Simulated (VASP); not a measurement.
Level of theory: PBE GGA, VASP's PBE PAW potentials (set 64) (plane waves; VASP).

Input for VASP

### KPOINTS
```
Automatic mesh
0
Gamma
10 10 10
0 0 0
```

**INCAR**
```
! general
SYSTEM = MgO
PREC   = Accurate
ENCUT  = 520
LREAL  = F
LASPH  = T

! electronic loop
EDIFF  = 1E-6
NELM   = 100
ALGO   = Normal

! smearing
ISMEAR = 0
SIGMA  = 0.05

! functional
GGA    = PE

! ions
ISIF   = 2

! output
LWAVE  = F
LCHARG = F
```

File POSCAR:
```
MgO
2.9210210
  0.0000000000   0.7075522566   0.7066611298
  0.7040531376   0.0000000000   0.7066611298
  0.7040531376   0.7075522566   0.0000000000
Mg O
1 1
Direct
  0.0000000000   0.0000000000   0.0000000000
  0.4867490000   0.5132510000   0.5132510000
```

POTCAR, in this order: Mg O (PBE.64 set). Program: vasp_std.

The resulting files:

**OUTCAR**
```
 ion  position               nearest neighbor table
   1  0.000  0.000  0.000-   2 2.00   2 2.06   2 2.06   2 2.07   2 2.07   2 2.11
   2  0.487  0.513  0.513-   1 2.00   1 2.06   1 2.06   1 2.07   1 2.07   1 2.11
  LATTYP: Found a face centered orthorhombic cell.
 ALAT       =     4.1131080000
 B/A-ratio  =     1.0037042548
 C/A-ratio  =     1.0049699643
 Subroutine PRICEL returns:
 Original cell was already a primitive cell.
 Subroutine GETGRP returns: Found  4 space group operations
The static configuration has the point symmetry C_2v.
The dynamic configuration has the point symmetry C_2v.
 Subroutine INISYM returns: Found  4 space group operations
 Subroutine IBZKPT returns following result:
 Found    171 irreducible k-points:

 Following reciprocal coordinates:
            Coordinates               Weight
  0.000000  0.000000  0.000000      1.000000
  0.100000  0.000000 -0.000000      8.000000
  0.200000  0.000000 -0.000000      8.000000
  0.300000  0.000000  0.000000      8.000000
  0.400000  0.000000 -0.000000      8.000000
  0.500000  0.000000 -0.000000      4.000000
  0.100000  0.100000  0.000000      2.000000
  0.200000  0.100000 -0.000000      8.000000
  0.300000  0.100000  0.000000      8.000000
  0.400000  0.100000 -0.000000      8.000000
  0.500000  0.100000 -0.000000      8.000000
 -0.400000  0.100000  0.000000      8.000000
 -0.300000  0.100000  0.000000      8.000000
 -0.200000  0.100000  0.000000      8.000000
 -0.100000  0.100000  0.000000      4.000000
  0.200000  0.200000  0.000000      2.000000
  0.300000  0.200000  0.000000      8.000000
  0.400000  0.200000 -0.000000      8.000000
  0.500000  0.200000 -0.000000      8.000000
 -0.400000  0.200000  0.000000      8.000000
 -0.300000  0.200000  0.000000      8.000000
 -0.200000  0.200000  0.000000      4.000000
...
```

OSZICAR:
```
       N       E                     dE             d eps       ncg     rms          rms(c)
DAV:   1     0.131218278648E+02    0.13122E+02   -0.48877E+03  3240   0.889E+02
DAV:   2    -0.130600956471E+02   -0.26182E+02   -0.25135E+02  3168   0.140E+02
DAV:   3    -0.134085888356E+02   -0.34849E+00   -0.34849E+00  3520   0.181E+01
DAV:   4    -0.134091157622E+02   -0.52693E-03   -0.52693E-03  3768   0.661E-01
DAV:   5    -0.134091161238E+02   -0.36153E-06   -0.36153E-06  3720   0.126E-02    0.731E+00
DAV:   6    -0.118411937709E+02    0.15679E+01   -0.96400E+00  2736   0.225E+01    0.217E+00
DAV:   7    -0.118287580664E+02    0.12436E-01   -0.31884E-02  3048   0.233E+00    0.131E+00
DAV:   8    -0.118239455285E+02    0.48125E-02   -0.20729E-02  2816   0.222E+00    0.132E-01
DAV:   9    -0.118239209175E+02    0.24611E-04   -0.32267E-04  4280   0.160E-01    0.638E-02
DAV:  10    -0.118240158990E+02   -0.94982E-04   -0.10514E-04  2832   0.112E-01    0.430E-03
DAV:  11    -0.118240160841E+02   -0.18510E-06   -0.10576E-06  3928   0.127E-02
   1 F= -.11824016E+02 E0= -.11824016E+02  d E =-.187994E-12
```

OUTCAR:
```
------------------------ aborting loop because EDIFF is reached ----------------------------------------
  FORCE on cell =-STRESS in cart. coord.  units (eV):
  Direction    XX          YY          ZZ          XY          YZ          ZX
  --------------------------------------------------------------------------------------
  Total        1.9859908      1.6665364      1.7067824      0.0000000      0.0000000      0.0000000
  in kB      181.3337412    152.1654990    155.8402131      0.0000000      0.0000000      0.0000000
  external PRESSURE =     163.1131511 kB  Pullay stress =       0.0000000 kB
  volume of cell :       17.55
      direct lattice vectors                 reciprocal lattice vectors
     0.000000000  2.066775000  2.064172000    -0.243125150  0.241922802  0.242227876
     2.056554000  0.000000000  2.064172000     0.243125150 -0.241922802  0.242227876
     2.056554000  2.066775000  0.000000000     0.243125150  0.241922802 -0.242227876
  FREE ENERGIE OF THE ION-ELECTRON SYSTEM (eV)
  ---------------------------------------------------
  free  energy   TOTEN  =       -11.8240160841 eV

  energy  without entropy=      -11.8240160841  energy(sigma->0) =      -11.82401608
```
(Selected blocks of OUTCAR.)

### OUTCAR
```
 val. band max:        3.6745763681   @ k =   0.0000   0.0000   0.0000

 cond. band min:       9.0298723941   @ k =   0.0000   0.0000   0.0000


 Fermi energy:         3.8946746608

 k-point     1 :       0.0000    0.0000    0.0000
  band No.  band energies     occupation
      1     -13.9241      2.00000
      2       3.6610      2.00000
      3       3.6721      2.00000
      4       3.6746      2.00000
      5       9.0299      0.00000
      6      19.8180      0.00000
      7      19.8319      0.00000
      8      19.8647      0.00000

 k-point     2 :       0.1000    0.0000   -0.0000
  band No.  band energies     occupation
      1     -13.8072      2.00000
      2       3.0041      2.00000
      3       3.5926      2.00000
      4       3.5975      2.00000
      5       9.6507      0.00000
      6      18.5633      0.00000
      7      20.0859      0.00000
      8      20.1173      0.00000

 k-point     3 :       0.2000    0.0000   -0.0000
  band No.  band energies     occupation
      1     -13.4828      2.00000
      2       1.6217      2.00000
      3       3.4048      2.00000
      4       3.4054      2.00000
      5      10.8368      0.00000
      6      17.0663      0.00000
      7      20.6370      0.00000
      8      20.6827      0.00000

 k-point     4 :       0.3000    0.0000    0.0000
  band No.  band energies     occupation
      1     -13.0415      2.00000
      2       0.2100      2.00000
      3       3.1800      2.00000
      4       3.1845      2.00000
      5      11.7049      0.00000
      6      16.5008      0.00000
      7      20.8468      0.00000
      8      20.9309      0.00000

 k-point     5 :       0.4000    0.0000   -0.0000
  band No.  band energies     occupation
      1     -12.6419      2.00000
      2      -0.8353      2.00000
      3       3.0063      2.00000
      4       3.0145      2.00000
      5      11.9621      0.00000
      6      16.7536      0.00000
      7      20.6833      0.00000
...
```

The compound is MgO in the rock salt structure. The cell was not relaxed at this level, atoms are displaced from their ideal sites.
